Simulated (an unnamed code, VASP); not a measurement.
**One calculation of Sr3TiS, two programs**

```xyz
5
Lattice="5.1510 0.0000 0.0000 0.0000 5.1510 0.0000 0.0000 0.0000 5.1510" Properties=species:S:1:pos:R:3 pbc="T T T"
Ti    2.5755    2.5755    2.5755
Sr    2.5755    0.0000    0.0000
Sr    0.0000    2.5755    0.0000
Sr    0.0000    0.0000    2.5755
S     0.0000    0.0000    0.0000
```

The cell was built by a generator and needn't be a form met in nature.

Alike in both runs: task single point; functional PBE; k mesh 4 × 4 × 4; no spin polarisation.

|  | VASP | unnamed code |
| --- | --- | --- |
| version | VASP 6.6.1 | unnamed code |
| potentials or method | VASP PAW PBE potentials, release 64 (Ti_sv, Sr_sv, S) | PAW plane waves |
| plane-wave cutoff (eV) | 520 | 420 |
| occupations | fermi-dirac, width 0.1 eV | fermi-dirac |
| valence electrons in the cell | 48 | 48 |

|  | VASP | unnamed code | unnamed code less VASP |
| --- | --- | --- | --- |
| gap on the k mesh at the Fermi level (eV) | none | none | - |
| pressure (GPa) | 17.8 | 17.5 | -0.36 |

A gap of «none» marks a metal or a gap that the smearing closes.

Caveats: so large a pressure means that the cell lies far from this level's equilibrium, or that cutoff or potentials fall short (VASP).
